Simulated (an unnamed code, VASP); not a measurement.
## Two plane-wave programs on GdSeCl

```xyz
3
Lattice="4.2242 0.0000 0.0000 -2.1121 3.6582 0.0000 0.0000 0.0000 32.0000" Properties=species:S:1:pos:R:3 pbc="T T T"
Gd    0.0000    0.0000   16.1016
Se    0.0000    2.4388   17.5915
Cl    0.0000    2.4388   14.3069
```

Change from the starting cell: biaxial strain +0.070, atoms relaxed.

Alike in both runs: functional PBE; dispersion D3(BJ); k mesh 9 × 9 × 1; occupations gaussian, width 0.02 eV; collinear spin; Hubbard terms Gd f U = 6.0 eV.

The unnamed code relaxed the structure, and its values are those at the end. VASP's run is a single point on that final structure, the one shown.

|  | VASP | unnamed code |
| --- | --- | --- |
| version | VASP 6.6.1 | unnamed code |
| potentials or method | VASP PAW PBE potentials, release 64 (Gd, Se, Cl) | scalar-relativistic, plane waves, PAW |
| plane-wave cutoff (eV) | 520 | 420 |
| valence electrons in the cell | 31 | 41 |

The unnamed code gave:

```
gap on the k mesh at the Fermi level (eV)                     : 2.04
least direct gap on the mesh (eV)                             : 2.07
rms of the force components (eV/Å)                            : 0.002
net moment per atom (μB)                                      : 2.33
size of the moment on the site where the two differ most (μB) : 7.02
```

Problem. Estimate VASP's values.

Solution. gap on the k mesh at the Fermi level (eV): 2.07; least direct gap on the mesh (eV): 2.10; rms of the force components (eV/Å): 0.009; net moment per atom (μB): 2.33; size of the moment on the site where the two differ most (μB): 6.88.

Site moments also hang on the region over which each program counts them. The programs project onto different local orbitals, so the same U acts differently. The two sets of potentials don't hold the same shells in valence. The unnamed code warned: «stress_scf_threshold_loose».

Caveats: spin-orbit coupling is left out, which moves the levels of the heavy elements. The state reached can hang on the start; a lower one may exist.

Cost of the runs:

|  | unnamed code | VASP |
| --- | --- | --- |
| wall time | 72 s | not given |
| run on | 4 threads | 1 core |
| processor | Arm Neoverse V1 | Intel Xeon Platinum 8259CL (Skylake/Cascade Lake) |
| launch command | `dft run input.yaml --threads 4 --pin off --max-ram 7168MiB --backend cpu --events-out ev --progress --plain --runs-dir out` | `mpirun -np 1 vasp_std > vasp.out` |

Each time is that of a single run on a shared host, so it is rough. The unnamed code's time covers its whole relaxation, of 5 steps. The unnamed code was a development build. These times show the scale of the cost.
